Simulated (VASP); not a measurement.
# KRbF2 (alpha-NaFeO2 type (invented)) (C2/m) in VASP: relaxation of the atoms with PBE

Aim: the relaxation of the atoms of KRbF2 (alpha-NaFeO2 type (invented)) with PBE.

Everything below comes from runs of VASP 6.6.1. Logs are shortened: lines on timing, memory, paths and dates and some standing lists are left out, and cuts for length are marked.

## Step 1: The cell of the first run

Symmetry: C2/m, No. 12, monoclinic system. The conventional cell has a = 6.833 Å, b = 3.965 Å, c = 6.847 Å, α = 90.00°, β = 109.43°, γ = 90.00°. Within 3.6 Å of K (site symmetry 2/m) lie 6 F at 2.74 to 2.75 Å. Within 3.7 Å of Rb (site symmetry 2/m) lie 6 F at 2.84 to 2.85 Å. Within 3.6 Å of F (site symmetry m) lie 3 K at 2.74 to 2.75 Å and 3 Rb at 2.84 to 2.85 Å.

## Step 2: Relaxation of the atoms, PBE (strain xx of +0.005)

Input file INCAR:

```
  ALGO = Normal
  EDIFF = 1E-6
  EDIFFG = -0.002
  ENCUT = 520
  GGA = PE
  IBRION = 2
  ISIF = 2
  ISMEAR = 0
  LASPH = True
  LCHARG = False
  LREAL = False
  LWAVE = False
  NELM = 100
  NSW = 50
  PREC = Accurate
  SIGMA = 0.01
```

Input file KPOINTS:

```
k-points
0
Gamma
  6 6 6
```

Input file POSCAR:

```
KRbF2
1.0
    1.9823833701      1.1388353954      6.4567639062
   -1.9823833701      1.1388353954      6.4567639062
    0.0000000000     -2.2776707908      6.4567639062
K Rb F
1 1 2
Direct
    1.0000000000      0.0000000000      0.0000000000
    0.5000000000      0.5000000000      0.5000000000
    0.2543258262      0.2543258262      0.2543258262
    0.7456741738      0.7456741738      0.7456741738
```

Potentials or basis: VASP PAW PBE potentials, release 64 (K_sv, Rb_sv, F).

Started as:

```console
$ cat potpaw_PBE.64/K_sv/POTCAR potpaw_PBE.64/Rb_sv/POTCAR potpaw_PBE.64/F/POTCAR > POTCAR
$ mpirun -np 1 vasp_std > vasp.out
```

OUTCAR:

```text
EDIFF = 1E-6
   EDIFFG = -0.002
   ENCUT = 520
   GGA = PE
   IBRION = 2
   ISIF = 2
   ISMEAR = 0
   LASPH = True
   LREAL = False
   NELM = 100
   NSW = 50
   PREC = Accurate

 ion  position               nearest neighbor table
   1  0.000  0.000  0.000-   4 2.74   3 2.74   4 2.75   4 2.75   3 2.75   3 2.75   2 3.95   2 3.95
                             2 3.96   2 3.96   2 3.96   2 3.96
   2  0.500  0.500  0.500-   3 2.84   4 2.84   3 2.85   3 2.85   4 2.85   4 2.85   1 3.95   1 3.95
                             1 3.96   1 3.96   1 3.96   1 3.96
   3  0.254  0.254  0.254-   1 2.74   1 2.75   1 2.75   2 2.84   2 2.85   2 2.85
   4  0.746  0.746  0.746-   1 2.74   1 2.75   1 2.75   2 2.84   2 2.85   2 2.85

  LATTYP: Found a base centered monoclinic cell.
 ALAT       =     6.8330123724
 B/A-ratio  =     0.5802370205
 C/A-ratio  =     1.0020061913
 COS(beta)  =    -0.3326659418

  Lattice vectors:

 A1 = (   1.9823833701,   3.4165061862,   0.0000000000)
 A2 = (  -1.9823833701,   3.4165061862,   0.0000000000)
 A3 = (   0.0000000000,  -2.2776707908,   6.4567639062)

Analysis of symmetry for initial positions (statically):
=====================================================================
 Subroutine PRICEL returns:
 Original cell was already a primitive cell.

 Routine SETGRP: Setting up the symmetry group for a
 base centered monoclinic supercell.

 Subroutine GETGRP returns: Found  4 space group operations
 (whereof  4 operations were pure point group operations)
 out of a pool of  4 trial point group operations.

The static configuration has the point symmetry C_2h.

Analysis of symmetry for dynamics (positions and initial velocities):
=====================================================================
 Subroutine PRICEL returns:
 Original cell was already a primitive cell.

 Routine SETGRP: Setting up the symmetry group for a
 base centered monoclinic supercell.

 Subroutine GETGRP returns: Found  4 space group operations
 (whereof  4 operations were pure point group operations)
 out of a pool of  4 trial point group operations.

The dynamic configuration has the point symmetry C_2h.

 Subroutine INISYM returns: Found  4 space group operations
 (whereof  4 operations are pure point group operations),
 and found     1 'primitive' translations

----------------------------------------------------------------------------------------

                                     Primitive cell

  volume of cell :      87.4611

  direct lattice vectors                    reciprocal lattice vectors
     1.982383370  1.138835395  6.456763906     0.252221648  0.146348337  0.051625449
    -1.982383370  1.138835395  6.456763906    -0.252221648  0.146348337  0.051625449
     0.000000000 -2.277670791  6.456763906     0.000000000 -0.292696675  0.051625449

  length of vectors
     6.849568601  6.849568601  6.846720702     0.296139802  0.296139802  0.297214620

  position of ions in fractional coordinates (direct lattice)
     0.000000000  0.000000000  0.000000000
     0.500000000  0.500000000  0.500000000
     0.254325826  0.254325826  0.254325826
     0.745674174  0.745674174  0.745674174

  ion indices of the primitive-cell ions
   primitive index   ion index
                 1           1
                 2           2
                 3           3
                 4           4

----------------------------------------------------------------------------------------

 KPOINTS: k-points

Automatic generation of k-mesh.
 Grid dimensions read from file:
 generate k-points for:    6    6    6

 Generating k-lattice:

  Cartesian coordinates                     Fractional coordinates (reciprocal lattice)
     0.042036941  0.024391390  0.008604241     0.166666667 -0.000000000 -0.000000000
    -0.042036941  0.024391390  0.008604241    -0.000000000  0.166666667 -0.000000000
     0.000000000 -0.048782779  0.008604241    -0.000000000 -0.000000000  0.166666667

  Length of vectors
     0.049356634  0.049356634  0.049535770

  Shift w.r.t. Gamma in fractional coordinates (k-lattice)
     0.000000000  0.000000000  0.000000000

 Subroutine IBZKPT returns following result:
 ===========================================

 Found     68 irreducible k-points:

 Following reciprocal coordinates:
            Coordinates               Weight
  0.000000  0.000000  0.000000      1.000000
  0.166667  0.000000  0.000000      4.000000
  0.333333  0.000000 -0.000000      4.000000
  0.500000  0.000000  0.000000      2.000000
  0.166667  0.166667  0.000000      2.000000
  0.333333  0.166667  0.000000      4.000000
[... 16 lines left out ...]
 -0.333333  0.166667  0.166667      4.000000
 -0.166667  0.166667  0.166667      4.000000
 [... further k-points ...]
   k-points           NKPTS =     68   k-points in BZ     NKDIM =     68   number of bands    NBANDS=     20
   number of dos      NEDOS =    301   number of ions     NIONS =      4
   total plane-waves  NPLWV = 157464
   dimension x,y,z NGX =    54 NGY =   54 NGZ =   54
   dimension x,y,z NGXF=   108 NGYF=  108 NGZF=  108
   ions per type =               1   1   2
   NGX,Y,Z   is equivalent  to a cutoff of  13.11, 13.11, 13.11 a.u.
   NGXF,Y,Z  is equivalent  to a cutoff of  26.21, 26.21, 26.22 a.u.
 SYSTEM =  unknown system
   PREC   = accura    normal or accurate (medium, high low for compatibility)
   ISTART =      0    job   : 0-new  1-cont  2-samecut
   ICHARG =      2    charge: 1-file 2-atom 10-const
   ISPIN  =      1    spin polarized calculation?
   LNONCOLLINEAR =      F non collinear calculations
   LSORBIT =      F    spin-orbit coupling
   LASPH  =      T    aspherical Exc in radial PAW
   ENCUT  =  520.0 eV  38.22 Ry    6.18 a.u.  12.74 12.74 12.73*2*pi/ulx,y,z
   NELM   =    100;   NELMIN=  2; NELMDL= -5     # of ELM steps
   EDIFF  = 0.1E-05   stopping-criterion for ELM
   LREAL  =      F    real-space projection
   EDIFFG = -.2E-02   stopping-criterion for IOM
   NSW    =     50    number of steps for IOM
   IBRION =      2    ionic relax: 0-MD 1-quasi-New 2-CG
   NFREE  =      1    steps in history (QN), initial steepest desc. (CG)
   ISIF   =      2    stress and relaxation
   ISYM   =      2    0-nonsym 1-usesym 2-fastsym
   POTIM  = 0.5000    time-step for ionic-motion
   TEBEG  =    0.0;   TEEND  =   0.0 temperature during run
   PSTRESS=    0.0 pullay stress
   NELECT =      32.0000    total number of electrons
   NUPDOWN=      -1.0000    fix difference up-down
   EMIN   =  10.00;   EMAX   =-10.00  energy-range for DOS
   EFERMI =   0.00;   METHOD = LEGACY
   ISMEAR =     0;   SIGMA  =   0.01  broadening in eV -4-tet -1-fermi 0-gaus
   EFERMI_NEDOS =   21; number of points for ismear=-14 and -15
   IALGO  =     38    algorithm
   IMIX   =      4    mixing-type and parameters
     AMIX     =   0.40;   BMIX     =  1.00
     AMIX_MAG =   1.60;   BMIX_MAG =  1.00
  volume/ion in A,a.u.               =      21.87       147.55
  Fermi-wavevector in a.u.,A,eV,Ry     =   1.170900  2.212681 18.653689  1.371007
  Thomas-Fermi vector in A             =   2.307352
   LORBIT       =      0    0 simple, 1 ext, 2 COOP (PROOUT), +10 PAW based schemes
   GGA     = PE    functional components
   LHFCALC =     F    Hartree Fock is set to
   AEXX    =    0.0000 exact exchange contribution
   IVDW    =     0    specifies the selected vdW correction
   LEPSILON=     F    determine dielectric tensor
   LRPA    =     F    only Hartree local field effects (RPA)
 conjugate gradient relaxation of ions
 non-spin polarized calculation
 Gauss-broadening in eV      SIGMA  =   0.01
  energy-cutoff  :      520.00
  volume of cell :       87.46
 maximum number of plane-waves:      2403
 NGX is ok and might be reduce to    54
   NGX = 25   NGY = 25   NGZ = 25

--------------------------------------- Ionic step        1  -------------------------------------------

 number of electron      32.0000001 magnetization

 Free energy of the ion-electron system (eV)
  ---------------------------------------------------
  ext. energy  EPLUGINS =         0.00000000
  ---------------------------------------------------
  free energy    TOTEN  =       -16.34699160 eV

  energy without entropy =      -16.34699160  energy(sigma->0) =      -16.34699160

------------------------ aborting loop because EDIFF is reached ----------------------------------------

  FORCE on cell =-STRESS in cart. coord.  units (eV):
  Direction    XX          YY          ZZ          XY          YZ          ZX
  --------------------------------------------------------------------------------------
  -------------------------------------------------------------------------------------
  Total       -0.1291759     -0.0498642     -0.0539211      0.0000000     -0.0103155      0.0000000
  in kB       -2.3663412     -0.9134494     -0.9877677      0.0000000     -0.1889677      0.0000000
  external PRESSURE =      -1.4225194 kB  Pullay stress =       0.0000000 kB

 VOLUME and BASIS-vectors are now :
 -----------------------------------------------------------------------------
  energy-cutoff  :      520.00
  volume of cell :       87.46
      direct lattice vectors                 reciprocal lattice vectors
     1.982383370  1.138835395  6.456763906     0.252221648  0.146348337  0.051625449
    -1.982383370  1.138835395  6.456763906    -0.252221648  0.146348337  0.051625449
     0.000000000 -2.277670791  6.456763906     0.000000000 -0.292696675  0.051625449
[... 153 lines left out ...]
 POSITION                                       TOTAL-FORCE (eV/Angst)
 -----------------------------------------------------------------------------------
      0.00000      0.00000      0.00000        -0.000000     -0.000000      0.000000
      0.00000      0.00000      9.68515         0.000000     -0.000000     -0.000000
      0.00000     -0.00059      4.92486         0.000000     -0.000699      0.002911
      0.00000      0.00059     14.44543         0.000000      0.000699     -0.002911
 -----------------------------------------------------------------------------------
    total drift:                               -0.000000     -0.000000      0.000000

  FREE ENERGIE OF THE ION-ELECTRON SYSTEM (eV)
  ---------------------------------------------------
  free  energy   TOTEN  =       -16.3469978284 eV

  energy  without entropy=      -16.3469978284  energy(sigma->0) =      -16.34699783

--------------------------------------- Ionic step        6  -------------------------------------------

 number of electron      32.0000001 magnetization

 Free energy of the ion-electron system (eV)
  ---------------------------------------------------
  ext. energy  EPLUGINS =         0.00000000
  ---------------------------------------------------
  free energy    TOTEN  =       -16.34699779 eV

  energy without entropy =      -16.34699779  energy(sigma->0) =      -16.34699779

 E-fermi :  -2.7158     XC(G=0):  -8.0866

 val. band max:       -2.7561350372   @ k =   0.0000   0.0000   0.0000
 cond. band min:       2.9240206029   @ k =   0.0000   0.0000   0.0000
 fundamental gap:      5.6801556401
 Fermi energy:        -2.7158176220

 k-point     1 :       0.0000    0.0000    0.0000
  band No.  band energies     occupation
      1     -29.0752      2.00000
      2     -25.9695      2.00000
      3     -21.4189      2.00000
      4     -21.3468      2.00000
      5     -12.5644      2.00000
      6     -12.4372      2.00000
[... 12 lines left out ...]
     19       7.3683      0.00000
     20       7.4483      0.00000
[... 507 lines left out ...]
 k-point    24 :      -0.1667    0.1667    0.1667
  band No.  band energies     occupation
      1     -29.0503      2.00000
      2     -25.9084      2.00000
      3     -21.3950      2.00000
      4     -21.3907      2.00000
      5     -12.6277      2.00000
      6     -12.5669      2.00000
[... 12 lines left out ...]
     19       6.7108      0.00000
     20       7.2322      0.00000

 [... further k-points ...]

------------------------ aborting loop because EDIFF is reached ----------------------------------------

  FORCE on cell =-STRESS in cart. coord.  units (eV):
  Direction    XX          YY          ZZ          XY          YZ          ZX
  --------------------------------------------------------------------------------------
  -------------------------------------------------------------------------------------
  Total       -0.1299303     -0.0513253     -0.0548603      0.0000000     -0.0101735      0.0000000
  in kB       -2.3801601     -0.9402152     -1.0049720      0.0000000     -0.1863651      0.0000000
  external PRESSURE =      -1.4417824 kB  Pullay stress =       0.0000000 kB

 VOLUME and BASIS-vectors are now :
 -----------------------------------------------------------------------------
  energy-cutoff  :      520.00
  volume of cell :       87.46
      direct lattice vectors                 reciprocal lattice vectors
     1.982383370  1.138835395  6.456763906     0.252221648  0.146348337  0.051625449
    -1.982383370  1.138835395  6.456763906    -0.252221648  0.146348337  0.051625449
     0.000000000 -2.277670791  6.456763906     0.000000000 -0.292696675  0.051625449

 POSITION                                       TOTAL-FORCE (eV/Angst)
 -----------------------------------------------------------------------------------
     -0.00000      0.00000      0.00000         0.000000     -0.000000      0.000000
      0.00000      0.00000      9.68515         0.000000     -0.000000      0.000000
      0.00000     -0.00046      4.92520         0.000000     -0.000943      0.001165
      0.00000      0.00046     14.44509         0.000000      0.000943     -0.001165
 -----------------------------------------------------------------------------------
    total drift:                               -0.000000      0.000000      0.000000

  FREE ENERGIE OF THE ION-ELECTRON SYSTEM (eV)
  ---------------------------------------------------
  free  energy   TOTEN  =       -16.3469977855 eV

  energy  without entropy=      -16.3469977855  energy(sigma->0) =      -16.34699779

 reached required accuracy - stopping structural energy minimisation
```

Wall time 20 min (1 thread of Intel Xeon 8259CL, shared host); peak memory 0.49 GiB.

What came out:

```yaml
Free_energy: -16.3470 eV
Energy_gained_by_relaxing: 0.0 meV/atom
Ionic_steps: 6
Pressure_after_relaxing: -0.1 GPa
Band_gap_on_the_k_mesh: 5.68 eV
```

Final structure:
```xyz
4
Lattice="1.9824 1.1388 6.4568 -1.9824 1.1388 6.4568 0.0000 -2.2777 6.4568" Properties=species:S:1:pos:R:3 pbc="T T T"
K     0.0000    0.0000    0.0000
Rb    0.0000    0.0000    9.6851
F     0.0000   -0.0005    4.9252
F     0.0000    0.0005   14.4451
```

Caveat: the cell differs from its parent crystal (strain xx of +0.005). A k mesh can miss the band edges.
